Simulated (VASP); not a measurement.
These are PBE GGA, VASP's PBE PAW potentials (set 64) (plane waves; VASP 6.6.1) values and carry that method's errors.

VASP input:

### INCAR
```
# general
SYSTEM  = Mg2Ge
PREC    = Accurate
ENCUT   = 400
LREAL   = .False.   # projection in real space or not
LASPH   = .True.

# electronic loop
EDIFF   = 1E-6
NELM    = 100   # most electronic steps
ALGO    = Normal   # blocked Davidson
LMAXMIX = 4

# smearing
ISMEAR  = 0
SIGMA   = 0.05   # width (eV)

# functional
GGA     = PE

# ions
ISIF    = 2   # forces and stress, cell fixed

# output
LWAVE   = .False.
LCHARG  = .False.
```

File POSCAR:
```
Mg2Ge
1
    0.0000000000     3.2589000000     3.2589000000
    3.2589000000     0.0000000000     3.2589000000
    3.2589000000     3.2589000000     0.0000000000
Mg Ge
2 1
Direct
  0.2500000000   0.2500000000   0.2500000000
  0.7500000000   0.7500000000   0.7500000000
  0.0000000000   0.0000000000   0.0000000000
```

### KPOINTS
```
Regular mesh
0
Gamma
9 9 9
0 0 0
```

POTCAR, in this order: Mg Ge_d (PBE.64 set). Program: vasp_std.

What VASP printed:

File OUTCAR:
```
 ion  position               nearest neighbor table
   1  0.250  0.250  0.250-   3 2.82   3 2.82   3 2.82   3 2.82   2 3.26   2 3.26   2 3.26   2 3.26
                             2 3.26   2 3.26
   2  0.750  0.750  0.750-   3 2.82   3 2.82   3 2.82   3 2.82   1 3.26   1 3.26   1 3.26   1 3.26
                             1 3.26   1 3.26
   3  0.000  0.000  0.000-   2 2.82   2 2.82   2 2.82   1 2.82   2 2.82   1 2.82   1 2.82   1 2.82
  LATTYP: Found a face centered cubic cell.
 ALAT       =     6.5178000000
 Subroutine PRICEL returns:
 Original cell was already a primitive cell.
 Subroutine GETGRP returns: Found 48 space group operations
The static configuration has the point symmetry O_h .
The dynamic configuration has the point symmetry O_h .
 Subroutine INISYM returns: Found 48 space group operations
 Subroutine IBZKPT returns following result:
 Found     35 irreducible k-points:

 Following reciprocal coordinates:
            Coordinates               Weight
  0.000000  0.000000  0.000000      1.000000
  0.111111  0.000000  0.000000      8.000000
  0.222222  0.000000  0.000000      8.000000
  0.333333  0.000000  0.000000      8.000000
  0.444444  0.000000  0.000000      8.000000
  0.111111  0.111111  0.000000      6.000000
...
```

**OSZICAR**
```
       N       E                     dE             d eps       ncg     rms          rms(c)
DAV:   1     0.737295851331E+02    0.73730E+02   -0.81059E+03   935   0.200E+03
DAV:   2     0.607026372989E+00   -0.73123E+02   -0.70799E+02   930   0.373E+02
DAV:   3    -0.855394675081E+01   -0.91610E+01   -0.90213E+01  1150   0.948E+01
DAV:   4    -0.881231721762E+01   -0.25837E+00   -0.25831E+00  1030   0.169E+01
DAV:   5    -0.881829780988E+01   -0.59806E-02   -0.59803E-02  1198   0.275E+00    0.314E+00
DAV:   6    -0.841431762642E+01    0.40398E+00   -0.60459E-01  1075   0.426E+00    0.162E+00
DAV:   7    -0.833734916200E+01    0.76968E-01   -0.27938E-01  1115   0.369E+00    0.543E-01
DAV:   8    -0.833816595385E+01   -0.81679E-03   -0.18698E-02  1100   0.233E+00    0.120E-01
DAV:   9    -0.833802477409E+01    0.14118E-03   -0.14896E-03  1145   0.740E-01    0.264E-02
DAV:  10    -0.833804897655E+01   -0.24202E-04   -0.83796E-05   985   0.708E-02    0.116E-02
DAV:  11    -0.833805687119E+01   -0.78946E-05   -0.14034E-05  1035   0.341E-02    0.301E-03
DAV:  12    -0.833805706612E+01   -0.19494E-06   -0.17216E-06   916   0.138E-02
   1 F= -.83380571E+01 E0= -.83380570E+01  d E =-.134367E-06
```

OUTCAR:
```
------------------------ aborting loop because EDIFF is reached ----------------------------------------
  FORCE on cell =-STRESS in cart. coord.  units (eV):
  Direction    XX          YY          ZZ          XY          YZ          ZX
  --------------------------------------------------------------------------------------
  Total       -0.9920092     -0.9920092     -0.9920092      0.0000000      0.0000000      0.0000000
  in kB      -22.9605964    -22.9605964    -22.9605964      0.0000000      0.0000000      0.0000000
  external PRESSURE =     -22.9605964 kB  Pullay stress =       0.0000000 kB
  volume of cell :       69.22
      direct lattice vectors                 reciprocal lattice vectors
     0.000000000  3.258900000  3.258900000    -0.153426003  0.153426003  0.153426003
     3.258900000  0.000000000  3.258900000     0.153426003 -0.153426003  0.153426003
     3.258900000  3.258900000  0.000000000     0.153426003  0.153426003 -0.153426003
  FREE ENERGIE OF THE ION-ELECTRON SYSTEM (eV)
  ---------------------------------------------------
  free  energy   TOTEN  =        -8.3380570661 eV

  energy  without entropy=       -8.3380569318  energy(sigma->0) =       -8.33805700
```
(Selected blocks of OUTCAR.)

The compound is Mg2Ge in the antifluorite structure. The cell was not relaxed at this level. The run is one of a series of settings (KPOINTS 9×9×9 Γ-centred mesh against the base run), some of them coarse on purpose.
